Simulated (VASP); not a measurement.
VASP runs on CoSb$_{3}$ (space group Im-3) share one base input (revPBE GGA, plane waves, VASP's PBE PAW potentials (set 64)) and change the settings named in each case.

### INCAR
```
SYSTEM = CoSb3
PREC = Accurate; ENCUT = 300; LREAL = Auto
LASPH = T
EDIFF = 1E-6; NELM = 100; ALGO = Normal
LMAXMIX = 4
ISMEAR = 0; SIGMA = 0.136
GGA = RE
ISIF = 2
LWAVE = F; LCHARG = F
```

File KPOINTS:
```
Automatic
0
Gamma
3 3 3
0 0 0
```

### POSCAR
```
CoSb3
1
   -4.6288960000     4.6288960000     4.6288960000
    4.6288960000    -4.6288960000     4.6288960000
    4.6288960000     4.6288960000    -4.6288960000
Co Sb
4 12
Direct
  0.0000000000   0.0000000000   0.5000000000
  0.5000000000   0.5000000000   0.5000000000
  0.0000000000   0.5000000000   0.0000000000
  0.5000000000   0.0000000000   0.0000000000
  0.8412600000   0.1751100000   0.3338500000
  0.1587400000   0.8248900000   0.6661500000
  0.8412600000   0.5074100000   0.6661500000
  0.1587400000   0.4925900000   0.3338500000
  0.3338500000   0.8412600000   0.1751100000
  0.6661500000   0.1587400000   0.8248900000
  0.6661500000   0.8412600000   0.5074100000
  0.3338500000   0.1587400000   0.4925900000
  0.1751100000   0.3338500000   0.8412600000
  0.8248900000   0.6661500000   0.1587400000
  0.5074100000   0.6661500000   0.8412600000
  0.4925900000   0.3338500000   0.1587400000
```

POTCAR, in this order: Co Sb (PBE.64 set). Program: vasp_std.

```json
[
 {"change": "base run", "E(σ→0) (eV/atom)": "-4.6932", "pressure (GPa)": "-2.34", "largest force (eV/Å)": "0.064", "−TS (eV)": "-0.0091"},
 {"change": "EDIFF = 1E-09, ENCUT = 420, KPOINTS 5×5×5 Γ-centred mesh", "E(σ→0) (eV/atom)": "-4.6918", "pressure (GPa)": "-2.41", "largest force (eV/Å)": "0.061", "−TS (eV)": "-0.0021"},
 {"change": "ENCUT = 180, GGA removed, ISMEAR = -1, KPOINTS 3×3×3 Γ-centred mesh shifted by (0.5, 0.5, 0.5), POTCAR Co Sb (LDA.64 set)", "E(σ→0) (eV/atom)": "-5.5697", "pressure (GPa)": "-33.31", "largest force (eV/Å)": "0.270", "−TS (eV)": "-0.2310"},
 {"change": "EDIFF = 1E-03, GGA removed, KPOINTS 4×4×4 Γ-centred mesh, POTCAR Co Sb (LDA.64 set)", "E(σ→0) (eV/atom)": "-5.8257", "pressure (GPa)": "___", "largest force (eV/Å)": "___", "−TS (eV)": "___"},
 {"change": "ENCUT = 150, KPOINTS 2×2×2 Γ-centred mesh", "E(σ→0) (eV/atom)": "-3.2820", "pressure (GPa)": "-76.36", "largest force (eV/Å)": "0.366", "−TS (eV)": "-0.0298"},
 {"change": "EDIFF = 1E-03, ENCUT = 150, KPOINTS 4×4×4 Γ-centred mesh shifted by (0.5, 0.5, 0.5)", "E(σ→0) (eV/atom)": "-3.3941", "pressure (GPa)": "-74.87", "largest force (eV/Å)": "0.263", "−TS (eV)": "-0.0064"},
 {"change": "ENCUT = 180, SIGMA = 0.272, KPOINTS 1×1×1 Γ-centred mesh", "E(σ→0) (eV/atom)": "-4.1314", "pressure (GPa)": "-23.11", "largest force (eV/Å)": "0.915", "−TS (eV)": "-0.4695"}
]
```

What belongs in the gaps?

- EDIFF = 1E-03, GGA removed, KPOINTS 4×4×4 Γ-centred mesh, POTCAR Co Sb (LDA.64 set), pressure (GPa): -8.02
- EDIFF = 1E-03, GGA removed, KPOINTS 4×4×4 Γ-centred mesh, POTCAR Co Sb (LDA.64 set), largest force (eV/Å): 0.189
- EDIFF = 1E-03, GGA removed, KPOINTS 4×4×4 Γ-centred mesh, POTCAR Co Sb (LDA.64 set), −TS (eV): -0.0039

Energies of different potentials or functionals have different zeros.  Unless said otherwise, spin-orbit coupling is left out, though it shifts the bands of the heavy elements here. At 300 eV the pressure can carry a Pulay error. Cutoffs of 150 and 180 eV are far too low here, and the large negative pressures in those rows are mostly this error, not a property of the crystal.

Left out are runs that ran out of time, are held back, or changed the cell or the kind of run, fixed moments of cells without a moment, rows past the twelfth, gaps on odd meshes, pressures of charged cells and columns that move by less than the noise.

The structure comes from a computed database's CoSb3 entry; how it stands against other phases isn't given here. The cell was not relaxed at this level, forces remain on its atoms, its lattice was scaled by up to 2.5 %. The run is not spin-polarised, so no magnetic state was tried.
